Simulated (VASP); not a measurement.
Data:

```yaml
crystal:
  lattice:
    - [-2.80734, 2.88319, 2.78723]
    - [2.80734, -2.88319, 2.78723]
    - [2.80734, 2.88319, -2.78723]
  atoms:
    - { symbol: Rb, position: [0.00000, 0.00000, 0.00000] }
```
Cell charge +0.02.

The numbers are results of PBE GGA, VASP's PBE PAW potentials (set 64) (plane waves; VASP), not measurements. Run with NELECT = 8.98, 400 eV cut-off, 8×8×8 Γ-centred mesh, Gaussian smearing of 0.050 eV, potentials Rb_sv.

The cell is charged, with a uniform compensating background.

Task: What does the run give for the energy per atom (σ→0)?

Result: 
```
Quantity                        Value
---------------------  --------------
energy per atom (σ→0)  -0.931 eV/atom
```

The compound is Rb in the bcc structure. The cell was not relaxed at this level, and the lattice is strained from cubic to body-centred orthorhombic (Immm). The run is one of a series of settings (ISMEAR = 0, NELECT = 8.98, SIGMA = 0.05 against the base run), some of them coarse on purpose.
